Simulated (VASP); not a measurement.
# TaO2 (P-3m1) in VASP: notebook

The runs below take TaO2 through single point, with r2SCAN.

Program: VASP 6.6.1. These are calculated values, not measurements. Logs are shortened: lines on timing, memory, paths and dates and some standing lists are left out, and cuts for length are marked.

**1. The cell of the first run**

Symmetry: P-3m1, No. 164, trigonal system. Conventional cell: a = 3.098 Å, b = 3.098 Å, c = 4.930 Å, α = 90.00°, β = 90.00°, γ = 120.00°. Ta (site symmetry -3m) has 6 O at 2.10 Å within 2.8 Å. O (site symmetry 3m) has 3 Ta at 2.10 Å and 3 O at 2.82 Å within 2.9 Å.

**2. Single point, r2SCAN**

POSCAR

```
TaO2
1.0
    3.0983572357      0.0000000000      0.0000000000
   -1.5491786178      2.6832560761      0.0000000000
    0.0000000000      0.0000000000      4.9299398527
Ta O
1 2
Direct
    0.0000000000      0.0000000000      0.0000000000
    0.3333333333      0.6666666667      0.2215345428
    0.6666666667      0.3333333333      0.7784654572
```

INCAR.step1

```
PREC = Accurate ; ENCUT = 520
ISMEAR = 0 ; SIGMA = 0.1
LREAL = F ; LASPH = T
NELM = 80 ; NBANDS = 18
GGA = PE ; ALGO = Normal
EDIFF = 1E-4 ; LWAVE = T
LCHARG = F
```

INCAR.step2

```
PREC = Accurate ; ENCUT = 520
EDIFF = 1E-6 ; ISMEAR = 0
SIGMA = 0.1 ; LREAL = F
LASPH = T ; NELM = 80
ALGO = Normal ; ISIF = 2
LWAVE = F ; LCHARG = T
METAGGA = R2SCAN ; LMIXTAU = T
LELF = T ; LVHAR = T
NBANDS = 18 ; ISTART = 1
```

KPOINTS

```
regular mesh
0
Gamma
  18 18 10
```

Potentials or basis: VASP PAW PBE potentials, release 64 (Ta_pv, O).

On the command line:

```bash
> cat potpaw_PBE.64/Ta_pv/POTCAR potpaw_PBE.64/O/POTCAR > POTCAR
> cp INCAR.step1 INCAR
> mpirun -np 1 vasp_std > vasp.out
> cp INCAR.step2 INCAR
> mpirun -np 1 vasp_std > vasp.out
```

OUTCAR:

```text
PREC = Accurate
   ENCUT = 520
   EDIFF = 1E-6
   ISMEAR = 0
   LREAL = F
   LASPH = T
   NELM = 80
   ISIF = 2
   METAGGA = R2SCAN
   ISTART = 1

 ion  position               nearest neighbor table
   1  0.000  0.000  0.000-   2 2.10   3 2.10   2 2.10   3 2.10   3 2.10   2 2.10
   2  0.333  0.667  0.222-   1 2.10   1 2.10   1 2.10
   3  0.667  0.333  0.778-   1 2.10   1 2.10   1 2.10

  LATTYP: Found a hexagonal cell.
 ALAT       =     3.0983572357
 C/A-ratio  =     1.5911463649

  Lattice vectors:

 A1 = (   3.0983572357,   0.0000000000,   0.0000000000)
 A2 = (  -1.5491786178,   2.6832560761,   0.0000000000)
 A3 = (   0.0000000000,   0.0000000000,   4.9299398527)

Analysis of symmetry for initial positions (statically):
=====================================================================
 Subroutine PRICEL returns:
 Original cell was already a primitive cell.

 Routine SETGRP: Setting up the symmetry group for a
 hexagonal supercell.

 Subroutine GETGRP returns: Found 12 space group operations
 (whereof 12 operations were pure point group operations)
 out of a pool of 24 trial point group operations.

The static configuration has the point symmetry D_3d.

Analysis of symmetry for dynamics (positions and initial velocities):
=====================================================================
 Subroutine PRICEL returns:
 Original cell was already a primitive cell.

 Routine SETGRP: Setting up the symmetry group for a
 hexagonal supercell.

 Subroutine GETGRP returns: Found 12 space group operations
 (whereof 12 operations were pure point group operations)
 out of a pool of 24 trial point group operations.

The dynamic configuration has the point symmetry D_3d.

 Subroutine INISYM returns: Found 12 space group operations
 (whereof 12 operations are pure point group operations),
 and found     1 'primitive' translations

----------------------------------------------------------------------------------------

                                     Primitive cell

  volume of cell :      40.9860

  direct lattice vectors                    reciprocal lattice vectors
     3.098357236  0.000000000  0.000000000     0.322751679  0.186340769  0.000000000
    -1.549178618  2.683256076  0.000000000     0.000000000  0.372681538  0.000000000
     0.000000000  0.000000000  4.929939853     0.000000000  0.000000000  0.202842231

  length of vectors
     3.098357236  3.098357236  4.929939853     0.372681538  0.372681538  0.202842231

  position of ions in fractional coordinates (direct lattice)
[... 82 lines left out ...]
   LREAL  =      F    real-space projection
   EDIFFG = 0.1E-04   stopping-criterion for IOM
   NSW    =      0    number of steps for IOM
   IBRION =     -1    ionic relax: 0-MD 1-quasi-New 2-CG
   NFREE  =      0    steps in history (QN), initial steepest desc. (CG)
   ISIF   =      2    stress and relaxation
   ISYM   =      2    0-nonsym 1-usesym 2-fastsym
   POTIM  = 0.5000    time-step for ionic-motion
   TEBEG  =    0.0;   TEEND  =   0.0 temperature during run
   PSTRESS=    0.0 pullay stress
   NELECT =      23.0000    total number of electrons
   NUPDOWN=      -1.0000    fix difference up-down
   EMIN   =  10.00;   EMAX   =-10.00  energy-range for DOS
   EFERMI =   0.00;   METHOD = LEGACY
   ISMEAR =     0;   SIGMA  =   0.10  broadening in eV -4-tet -1-fermi 0-gaus
   EFERMI_NEDOS =   21; number of points for ismear=-14 and -15
   IALGO  =     38    algorithm
   IMIX   =      4    mixing-type and parameters
     AMIX     =   0.40;   BMIX     =  1.00
     AMIX_MAG =   1.60;   BMIX_MAG =  1.00
  volume/ion in A,a.u.               =      13.66        92.20
  Fermi-wavevector in a.u.,A,eV,Ry     =   1.350327  2.551748 24.808641  1.823384
  Thomas-Fermi vector in A             =   2.477841
   LORBIT       =      0    0 simple, 1 ext, 2 COOP (PROOUT), +10 PAW based schemes
   METAGGA = R2SCAN    functional components
   LHFCALC =     F    Hartree Fock is set to
   AEXX    =    0.0000 exact exchange contribution
   IVDW    =     0    specifies the selected vdW correction
   LEPSILON=     F    determine dielectric tensor
   LRPA    =     F    only Hartree local field effects (RPA)
 non-spin polarized calculation
 Gauss-broadening in eV      SIGMA  =   0.10
  energy-cutoff  :      520.00
  volume of cell :       40.99
 maximum number of plane-waves:      1124
   NGX = 11   NGY = 11   NGZ = 19

 number of electron      22.9999998 magnetization

 Free energy of the ion-electron system (eV)
  ---------------------------------------------------
  ext. energy  EPLUGINS =         0.00000000
  ---------------------------------------------------
  free energy    TOTEN  =       -67.87538203 eV

  energy without entropy =      -67.86033085  energy(sigma->0) =      -67.86785644

 E-fermi :   4.2668     XC(G=0): -11.0874

 val. band max:        4.2666096881   @ k =   0.0556  -0.0000   0.3000
 cond. band min:       4.2690359176   @ k =   0.0000   0.0000   0.4000
 fundamental gap:      0.0024262295
 Fermi energy:         4.2667989490

 k-point     1 :       0.0000    0.0000    0.0000
  band No.  band energies     occupation
      1     -33.8756      2.00000
      2     -33.6222      2.00000
      3     -33.6222      2.00000
      4     -18.3190      2.00000
      5     -16.5084      2.00000
      6      -4.2338      2.00000
[... 481 lines left out ...]
      5     -16.6547      2.00000
      6      -4.3558      2.00000
[... 10 lines left out ...]
     17      12.4420      0.00000
     18      12.7365      0.00000

 [... further k-points ...]

------------------------ aborting loop because EDIFF is reached ----------------------------------------

  FORCE on cell =-STRESS in cart. coord.  units (eV):
  Direction    XX          YY          ZZ          XY          YZ          ZX
  --------------------------------------------------------------------------------------
  -------------------------------------------------------------------------------------
  Total       -2.3956142     -2.3956142     -1.1262273     -0.0000000      0.0000000      0.0000000
  in kB      -93.6466469    -93.6466469    -44.0252062     -0.0000000      0.0000000      0.0000000
  external PRESSURE =     -77.1061667 kB  Pullay stress =       0.0000000 kB

 VOLUME and BASIS-vectors are now :
 -----------------------------------------------------------------------------
  energy-cutoff  :      520.00
  volume of cell :       40.99
      direct lattice vectors                 reciprocal lattice vectors
     3.098357236  0.000000000  0.000000000     0.322751679  0.186340769  0.000000000
    -1.549178618  2.683256076  0.000000000     0.000000000  0.372681538  0.000000000
     0.000000000  0.000000000  4.929939853     0.000000000  0.000000000  0.202842231

 POSITION                                       TOTAL-FORCE (eV/Angst)
 -----------------------------------------------------------------------------------
      0.00000      0.00000      0.00000        -0.000000      0.000000      0.000000
     -0.00000      1.78884      1.09215         0.000000     -0.000000     -0.462351
      1.54918      0.89442      3.83779        -0.000000      0.000000      0.462351
 -----------------------------------------------------------------------------------
    total drift:                                0.000000     -0.000000     -0.000000

  FREE ENERGIE OF THE ION-ELECTRON SYSTEM (eV)
  ---------------------------------------------------
  free  energy   TOTEN  =       -67.8753820294 eV

  energy  without entropy=      -67.8603308471  energy(sigma->0) =      -67.86785644
```

OSZICAR.step1:

```text
N       E                     dE             d eps       ncg     rms          rms(c)
DAV:   1     0.170498514946E+03    0.17050E+03   -0.12799E+04 11888   0.123E+03
DAV:   2    -0.259067694516E+02   -0.19641E+03   -0.19257E+03 14952   0.345E+02
DAV:   3    -0.336120901443E+02   -0.77053E+01   -0.76219E+01 14432   0.679E+01
DAV:   4    -0.336766294387E+02   -0.64539E-01   -0.64316E-01 14498   0.669E+00
DAV:   5    -0.336771594769E+02   -0.53004E-03   -0.52995E-03 13722   0.590E-01    0.254E+01
DAV:   6    -0.289227091321E+02    0.47545E+01   -0.23996E+01 12350   0.388E+01    0.101E+01
DAV:   7    -0.286730456380E+02    0.24966E+00   -0.19006E+00 12340   0.105E+01    0.783E+00
DAV:   8    -0.286363170304E+02    0.36729E-01   -0.41318E-01 13006   0.597E+00    0.253E+00
DAV:   9    -0.286174884149E+02    0.18829E-01   -0.38362E-02 12656   0.180E+00    0.348E-01
DAV:  10    -0.286163489602E+02    0.11395E-02   -0.82686E-03 14144   0.745E-01    0.837E-02
DAV:  11    -0.286162727919E+02    0.76168E-04   -0.75850E-04 13788   0.203E-01
   1 F= -.28616273E+02 E0= -.28608830E+02  d E =-.148846E-01
```

Run time: 17 min. Hardware: 1 thread of Oxide Virtual Turin-like, shared host; peak memory 0.31 GiB.

What came out:

- Free energy: -67.8754 eV
- Pressure: -7.7 GPa
- Largest force: 0.462 eV/Å
- Band gap on the k mesh: zero (an odd number of electrons rules out a gap without spin polarisation)

Forces on the atoms (eV/Å):
```
Ta   0.000  0.000  0.000
O    0.000  0.000 -0.462
O    0.000  0.000  0.462
```

Caveat: the cell stands under tension; the PAW data sets were made with another functional, which shifts forces and pressure a little; spin-orbit coupling is left out, which moves the levels of the heavy elements; an odd number of electrons without spin polarisation forces a metal; a magnetic or distorted state may lie lower.

[end of part 1 of 2]
